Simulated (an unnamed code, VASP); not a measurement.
# Ta2C: VASP beside the unnamed code

INCAR

```
SYSTEM = Ta2C
PREC     = Accurate       ! precision mode
ENCUT    = 520            ! plane-wave cutoff, eV
EDIFF    = 1E-7           ! SCF threshold, eV
ISMEAR   = -1             ! smearing method
SIGMA    = 0.05           ! smearing width, eV
LREAL    = .False.        ! projectors in reciprocal space
LASPH    = .True.         ! aspherical terms in the spheres
NELM     = 60             ! most SCF steps
ALGO     = Normal         ! electronic algorithm
ISIF     = 2              ! what is computed and relaxed
LWAVE    = .False.        ! write WAVECAR
LCHARG   = .False.        ! write CHGCAR
GGA      = PS             ! functional
NBANDS   = 20             ! bands
```

The input KPOINTS:

```
Automatic mesh
0
Gamma
  10 10 6
  0 0 0
```

File POSCAR:

```
Ta2C
1.0
    3.1059000000      0.0000000000      0.0000000000
   -1.5529500000      2.6897883016      0.0000000000
    0.0000000000      0.0000000000      4.9464000000
Ta C
2 1
Direct
    0.6666666667      0.3333333333      0.7479900000
    0.3333333333      0.6666666667      0.2520100000
    0.0000000000      0.0000000000      0.0000000000
```

input.yaml

```yaml
crystal:
  lattice:
    - [3.1059, 0.0, 0.0]
    - [-1.55295, 2.6897883016, 0.0]
    - [0.0, 0.0, 4.9464]
  atoms:
    - { symbol: Ta, position: [0.6666666667, 0.3333333333, 0.74799] }
    - { symbol: Ta, position: [0.3333333333, 0.6666666667, 0.25201] }
    - { symbol: C, position: [0.0, 0.0, 0.0] }
hamiltonian:
  xc: pbesol
  pseudopotentials: { kind: paw }
kpoints:
  mp_grid: { grid: [10, 10, 6] }
scf:
  occupations: { method: fermi_dirac, width: 0.05 }
output:
  forces: true
  stress: true
  eigenvalues: true
  write_density: true
  write_potential: true
  elf: true
  volumetric_format: npy
```

Alike in both runs: task single point; functional PBEsol; k mesh 10 × 10 × 6; occupations fermi-dirac, width 0.05 eV; no spin polarisation.

|  | VASP | unnamed code |
| --- | --- | --- |
| version | VASP 6.6.1 | unnamed code |
| potentials or method | VASP PAW PBE potentials, release 64 (Ta_pv, C) | unnamed-code PAW |
| plane-wave cutoff (eV) | 520 | 420 |
| valence electrons in the cell | 26 | 30 |

```csv
,VASP,unnamed code,unnamed code less VASP
gap on the k mesh at the Fermi level (eV),none,none,-
pressure (GPa),-2.6,-3.1,-0.49
largest component of the traceless stress (GPa),0.57,0.55,-0.020
rms of the force components (eV/Å),0.022,0.001,-0.0207
```

Atom by atom the forces differ by 0.021 eV/Å (rms over components). A gap of «none» marks a metal or a gap that the smearing closes. The two sets of potentials don't hold the same shells in valence.

Caveats: the PAW data sets were made with another functional, which shifts forces and pressure a little (VASP); the PAW data sets come from PBE, with cores solved anew for the run's functional, which leaves a small shift of forces and pressure (unnamed code). The runs have no spin-orbit coupling, so splittings on Ta are missing.

How long it took:

|  | VASP | unnamed code |
| --- | --- | --- |
| wall time | not given | 7.1 s |
| run on | 1 core | 1 thread |
| processor | Intel Xeon 6975P-C (Granite Rapids) | Intel Xeon at 2.3 GHz |
| launch command | `mpirun -np 1 vasp_std > vasp.out` | `dft run input.yaml --threads 1 --pin off --max-ram 3584MiB --backend cpu --events-out ev --progress --plain --runs-dir out` |

Each run was timed once on a host shared with other jobs, which can slow it. A time includes anything else that the run computed. The unnamed code was a development build. These times show the scale of the cost.
